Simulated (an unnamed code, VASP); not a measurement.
## Mg3PbO (antiperovskite type (invented)) in two plane-wave programs

Aim: how closely do two programs agree when they are given the same cell, functional and k mesh? The cell is generated by rule, not measured, and may not be a known phase. The cell is taken from a series of runs on this material, whose earlier steps may have relaxed, scaled, displaced or heated it; both programs get it as it stands.

Program: the unnamed code. Level of theory: plane waves, with VASP 6.6.1 beside it; PBE. Results are calculated unless marked as measured.

### 1. The structure

It takes space group Pm-3m (No. 221, cubic). Conventional cell: a = 4.155 Å, b = 4.155 Å, c = 4.155 Å, α = 90.00°, β = 90.00°, γ = 90.00°. Pb has 12 Mg at 2.94 Å nearest. Nearest to O lie 6 Mg at 2.08 Å. Nearest to Mg lie 2 O at 2.08 Å. Farther neighbours and most contacts between anions are not listed.

Coordinates:

```cif
data_structure
_symmetry_space_group_name_H-M 'P 1'
_symmetry_Int_Tables_number 1
_cell_length_a 4.1552
_cell_length_b 4.1552
_cell_length_c 4.1552
_cell_angle_alpha 90.000
_cell_angle_beta 90.000
_cell_angle_gamma 90.000
_cell_volume 71.74
loop_
_atom_site_label
_atom_site_type_symbol
_atom_site_fract_x
_atom_site_fract_y
_atom_site_fract_z
_atom_site_occupancy
Pb1 Pb 0.00000 0.00000 0.00000 1
O2 O 0.50000 0.50000 0.50000 1
Mg3 Mg 0.50000 0.50000 0.00000 1
Mg4 Mg 0.50000 0.00000 0.50000 1
Mg5 Mg 0.00000 0.50000 0.50000 1
```

### 2. VASP: relaxation of cell and atoms, PBE

The relaxed volume is the usual yardstick between codes: in a stiff, nearly cubic crystal its relative difference is about their pressure difference at one cell divided by the bulk modulus.

Lines of VASP's logs that name or quote its potential files are left out.

Contents of INCAR:

```
SYSTEM = Mg3PbO
PREC = Accurate
ENCUT = 600
EDIFF = 1E-6
ISMEAR = 0
SIGMA = 0.1
LREAL = .FALSE.
LASPH = .TRUE.
NELM = 100
ALGO = Fast
ISIF = 3
LWAVE = .FALSE.
LCHARG = .FALSE.
GGA = PE
IBRION = 2
NSW = 100
EDIFFG = -0.05
```

Contents of POSCAR:

```
Mg3PbO
1.0
    4.1552000000      0.0000000000      0.0000000000
    0.0000000000      4.1552000000      0.0000000000
    0.0000000000      0.0000000000      4.1552000000
Pb O Mg
1 1 3
Direct
    0.0000000000      0.0000000000      0.0000000000
    0.5000000000      0.5000000000      0.5000000000
    0.5000000000      0.5000000000      0.0000000000
    0.5000000000      0.0000000000      0.5000000000
    0.0000000000      0.5000000000      0.5000000000
```

Contents of KPOINTS:

```
regular mesh
0
G
  6 6 6
  0 0 0
```

The projector-augmented-wave data sets are Pb_d, O and Mg (PBE family, release 64).

Command:

```console
> mpirun -np 1 vasp_std > vasp.out
```

Numbers of over 12 decimals in the logs are rounded to 6 here.

What it wrote:

```text
[banner, memory and clock lines left out]
POSCAR found type information on POSCAR PbO Mg
 POSCAR found :  3 types and       5 ions
 LDA part: xc-table for (Slater+PW92), standard interpolation
 POSCAR, INCAR and KPOINTS ok, starting setup
 FFT: planning ... GRIDC
 FFT: planning ... GRID_SOFT
 FFT: planning ... GRID
 WAVECAR not read
 entering main loop
N       E                     dE             d eps       ncg     rms          rms(c)
DAV:   1     0.227278306184E+03    0.22728E+03   -0.13490E+04   680   0.170E+03
DAV:   2     0.582299742093E+01   -0.22146E+03   -0.21615E+03   747   0.386E+02
DAV:   3    -0.184763149127E+02   -0.24299E+02   -0.24015E+02   816   0.128E+02
DAV:   4    -0.191804440147E+02   -0.70413E+00   -0.70321E+00   814   0.239E+01
DAV:   5    -0.191973109336E+02   -0.16867E-01   -0.16864E-01   872   0.394E+00    0.847E+00
RMM:   6    -0.171844881692E+02    0.20128E+01   -0.93902E+00   688   0.164E+01    0.295E+00
RMM:   7    -0.170964014062E+02    0.88087E-01   -0.51167E-01   720   0.704E+00    0.189E+00
RMM:   8    -0.170579448656E+02    0.38457E-01   -0.29623E-01   697   0.463E+00    0.692E-01
RMM:   9    -0.170478803475E+02    0.10065E-01   -0.48245E-02   772   0.211E+00    0.366E-01
RMM:  10    -0.170545062194E+02   -0.66259E-02   -0.10819E-01   804   0.164E+00    0.598E-01
RMM:  11    -0.170459785411E+02    0.85277E-02   -0.29503E-02   733   0.116E+00    0.756E-02
RMM:  12    -0.170463458791E+02   -0.36734E-03   -0.59660E-03   861   0.609E-01    0.390E-02
RMM:  13    -0.170463139627E+02    0.31916E-04   -0.66757E-04   771   0.228E-01    0.295E-02
RMM:  14    -0.170462902308E+02    0.23732E-04   -0.11246E-04   705   0.990E-02    0.973E-03
RMM:  15    -0.170462972042E+02   -0.69734E-05   -0.42377E-05   664   0.478E-02    0.176E-02
RMM:  16    -0.170462907263E+02    0.64779E-05   -0.10900E-05   605   0.303E-02    0.774E-03
RMM:  17    -0.170462901527E+02    0.57353E-06   -0.18125E-05   587   0.260E-02    0.353E-03
RMM:  18    -0.170462900582E+02    0.94550E-07   -0.13911E-06   439   0.154E-02
   1 F= -.17046290E+02 E0= -.17044785E+02  d E =-.170463E+02
       N       E                     dE             d eps       ncg     rms          rms(c)
DAV:   1    -0.291758500499E+02   -0.12130E+02   -0.37296E+02   746   0.356E+02    0.195E+01
RMM:   2    -0.188165523903E+02    0.10359E+02   -0.36364E+01   686   0.768E+01    0.568E+00
RMM:   3    -0.177522528157E+02    0.10643E+01   -0.55574E+00   742   0.370E+01    0.163E+00
RMM:   4    -0.177213209480E+02    0.30932E-01   -0.17046E+00   803   0.171E+01    0.469E-01
RMM:   5    -0.177496182083E+02   -0.28297E-01   -0.50253E-01   884   0.739E+00    0.387E-01
RMM:   6    -0.177463209083E+02    0.32973E-02   -0.46763E-02   772   0.256E+00    0.300E-01
RMM:   7    -0.177449196617E+02    0.14012E-02   -0.12561E-02   820   0.146E+00    0.277E-02
RMM:   8    -0.177452152811E+02   -0.29562E-03   -0.37177E-03   836   0.732E-01    0.549E-02
RMM:   9    -0.177452391417E+02   -0.23861E-04   -0.61168E-04   895   0.266E-01    0.437E-02
RMM:  10    -0.177452102936E+02    0.28848E-04   -0.18674E-04   727   0.145E-01    0.138E-02
RMM:  11    -0.177452043922E+02    0.59014E-05   -0.46737E-05   697   0.921E-02    0.295E-03
RMM:  12    -0.177452060949E+02   -0.17028E-05   -0.16382E-05   698   0.432E-02    0.140E-03
RMM:  13    -0.177452066018E+02   -0.50689E-06   -0.40115E-06   485   0.255E-02
   2 F= -.17745207E+02 E0= -.17742469E+02  d E =-.698917E+00
       N       E                     dE             d eps       ncg     rms          rms(c)
DAV:   1    -0.182244319892E+02   -0.47923E+00   -0.11332E+01   806   0.490E+01    0.398E+00
RMM:   2    -0.178067173381E+02    0.41771E+00   -0.14459E+00   689   0.139E+01    0.104E+00
RMM:   3    -0.177736422778E+02    0.33075E-01   -0.17722E-01   752   0.516E+00    0.337E-01
RMM:   4    -0.177723322766E+02    0.13100E-02   -0.56799E-02   747   0.199E+00    0.113E-01
RMM:   5    -0.177729955691E+02   -0.66329E-03   -0.12576E-02   793   0.148E+00    0.949E-02
RMM:   6    -0.177730997771E+02   -0.10421E-03   -0.61336E-03   769   0.825E-01    0.967E-02
RMM:   7    -0.177730111022E+02    0.88675E-04   -0.11909E-03   751   0.443E-01    0.427E-02
RMM:   8    -0.177729881464E+02    0.22956E-04   -0.59978E-04   753   0.221E-01    0.174E-02
RMM:   9    -0.177729801004E+02    0.80460E-05   -0.64537E-05   774   0.101E-01    0.406E-03
RMM:  10    -0.177729821468E+02   -0.20464E-05   -0.23056E-05   676   0.436E-02    0.891E-03
RMM:  11    -0.177729802409E+02    0.19059E-05   -0.62804E-06   590   0.282E-02    0.338E-03
RMM:  12    -0.177729802137E+02    0.27266E-07   -0.15511E-06   421   0.160E-02
   3 F= -.17772980E+02 E0= -.17770749E+02  d E =-.726690E+00
[... lines that VASP prints between these steps are left out, but for these:]
 reached required accuracy - stopping structural energy minimisation
```

Parts of OUTCAR (step 2):

```text
 ion  position               nearest neighbor table
   1  0.000  0.000  0.000-   3 2.94   4 2.94   5 2.94   4 2.94   5 2.94   3 2.94   5 2.94   5 2.94
                             3 2.94   4 2.94   4 2.94   3 2.94
   2  0.500  0.500  0.500-   3 2.08   4 2.08   5 2.08   3 2.08   4 2.08   5 2.08
   3  0.500  0.500  0.000-   2 2.08   2 2.08   4 2.94   5 2.94   1 2.94   4 2.94   5 2.94   1 2.94
                             4 2.94   4 2.94   1 2.94   5 2.94   5 2.94   1 2.94
   4  0.500  0.000  0.500-   2 2.08   2 2.08   3 2.94   5 2.94   1 2.94   3 2.94   1 2.94   3 2.94
                             5 2.94   3 2.94   1 2.94   5 2.94   1 2.94   5 2.94
   5  0.000  0.500  0.500-   2 2.08   2 2.08   3 2.94   4 2.94   1 2.94   3 2.94   1 2.94   4 2.94
                             1 2.94   1 2.94   3 2.94   4 2.94   3 2.94   4 2.94

----------------------------------------------------------------------------------------

  volume of cell :      71.7424

  direct lattice vectors                    reciprocal lattice vectors
     4.155200000  0.000000000  0.000000000     0.240662303  0.000000000  0.000000000
     0.000000000  4.155200000  0.000000000     0.000000000  0.240662303  0.000000000
     0.000000000  0.000000000  4.155200000     0.000000000  0.000000000  0.240662303

 Following reciprocal coordinates:
            Coordinates               Weight
  0.000000  0.000000  0.000000      1.000000
  0.166667  0.000000  0.000000      6.000000
  0.333333  0.000000  0.000000      6.000000
  0.500000  0.000000  0.000000      3.000000
  0.166667  0.166667  0.000000     12.000000
  0.333333  0.166667  0.000000     24.000000
  0.500000  0.166667  0.000000     12.000000
  0.333333  0.333333  0.000000     12.000000
  0.500000  0.333333  0.000000     12.000000
[...]
10       0.4848      2.00000
     11       2.6822      2.00000
     12       3.6145      2.00000
     13       6.1279      0.81571
     14       6.2041      0.19019
     15       8.0724      0.00000
     16       9.1733      0.00000
     17       9.7951      0.00000

 k-point    10 :       0.5000    0.5000    0.0000
  band No.  band energies     occupation
      1     -13.4937      2.00000
      2     -10.5687      2.00000
      3     -10.5566      2.00000
      4     -10.5566      2.00000
      5     -10.5416      2.00000
      6     -10.5008      2.00000
      7      -2.7729      2.00000
      8      -0.7408      2.00000
      9      -0.7408      2.00000
     10       0.4985      2.00000
     11       3.3690      2.00000
     12       3.3690      2.00000
     13       5.2804      2.00000
     14       6.5408      0.00000
     15       8.0555      0.00000
     16       8.9879      0.00000
     17       8.9879      0.00000

 k-point    11 :       0.1667    0.1667    0.1667
  band No.  band energies     occupation
      1     -13.5469      2.00000
      2     -10.5526      2.00000
      3     -10.5526      2.00000
      4     -10.5514      2.00000
      5     -10.5476      2.00000
      6     -10.5476      2.00000
      7      -3.7289      2.00000
      8       0.0611      2.00000
      9       0.0611      2.00000
     10       0.5826      2.00000
     11       3.4155      2.00000
     12       4.3313      2.00000
     13       4.3313      2.00000
     14       8.7583      0.00000
     15       8.7583      0.00000
     16       9.0500      0.00000
     17       9.6198      0.00000

 k-point    12 :       0.3333    0.1667    0.1667
  band No.  band energies     occupation
      1     -13.5246      2.00000
      2     -10.5594      2.00000
      3     -10.5570      2.00000
      4     -10.5515      2.00000
      5     -10.5465      2.00000
      6     -10.5278      2.00000
      7      -3.4914      2.00000
      8      -0.1720      2.00000
      9       0.2077      2.00000
     10       0.4687      2.00000
     11       2.4827      2.00000
     12       4.2355      2.00000
     13       4.5358      2.00000
     14       8.3310      0.00000
     15       8.4188      0.00000
     16       9.2272      0.00000
     17       9.6216      0.00000

------------------------ aborting loop because EDIFF is reached ----------------------------------------

  FORCE on cell =-STRESS in cart. coord.  units (eV):
  Direction    XX          YY          ZZ          XY          YZ          ZX
  --------------------------------------------------------------------------------------
  augment   131.64692   131.64692   131.64692     0.00000    -0.00000    -0.00000
  -------------------------------------------------------------------------------------
  Total        0.0300417      0.0300417      0.0300417      0.0000000     -0.0000000      0.0000000
  in kB        0.5563907      0.5563907      0.5563907      0.0000000     -0.0000000      0.0000000
  external PRESSURE =       0.5563907 kB  Pullay stress =       0.0000000 kB

 VOLUME and BASIS-vectors are now :
 -----------------------------------------------------------------------------
  energy-cutoff  :      600.00
  volume of cell :       86.51
      direct lattice vectors                 reciprocal lattice vectors
     4.422675365 -0.000000000  0.000000000     0.226107484  0.000000000  0.000000000
    -0.000000000  4.422675365  0.000000000     0.000000000  0.226107484  0.000000000
    -0.000000000 -0.000000000  4.422675365    -0.000000000 -0.000000000  0.226107484

 POSITION                                       TOTAL-FORCE (eV/Angst)
 -----------------------------------------------------------------------------------
      0.00000      0.00000      0.00000         0.000000     -0.000000      0.000000
      2.21134      2.21134      2.21134        -0.000000     -0.000000      0.000000
      2.21134      2.21134      0.00000         0.000000      0.000000      0.000000
      2.21134     -0.00000      2.21134         0.000000      0.000000      0.000000
     -0.00000      2.21134      2.21134         0.000000      0.000000      0.000000
 -----------------------------------------------------------------------------------
    total drift:                                0.000000      0.000000      0.000000

  FREE ENERGIE OF THE ION-ELECTRON SYSTEM (eV)
  ---------------------------------------------------
  free  energy   TOTEN  =       -17.7729802137 eV

  energy  without entropy=      -17.7685176769  energy(sigma->0) =      -17.77074895

 reached required accuracy - stopping structural energy minimisation

[... 8 further parts left out ...]
```

CONTCAR:

```
Mg3PbO
   1.00000000000000
     4.4226753645692014   -0.0000000000000000    0.0000000000000000
    -0.0000000000000000    4.4226753645692014    0.0000000000000000
    -0.0000000000000000   -0.0000000000000000    4.4226753645692014
  Pb              O               Mg
     1     1     3
Direct
     0.0000000000000000    0.0000000000000000    0.0000000000000000
     0.5000000000000000    0.5000000000000000    0.5000000000000000
     0.5000000000000000    0.5000000000000000    0.0000000000000000
     0.5000000000000000    0.0000000000000000    0.5000000000000000
     0.0000000000000000    0.5000000000000000    0.5000000000000000
```

(Part 1 of 2 ends here.)

[Lines on the potential files, build, host, timing and source positions are cut from VASP's logs without a mark.]

[Logs are printed without paths, hosts, clocks, repeated set-up lines and the standing remarks that a program may print on its own settings, such as how far it seeks lower states.]

[Hosts, paths, dates, database ids (printed as entryN), source tags and the programs' standing remarks are cut or masked in the printed files.]

[VASP runs that did not converge can be left out without a line of their own.]
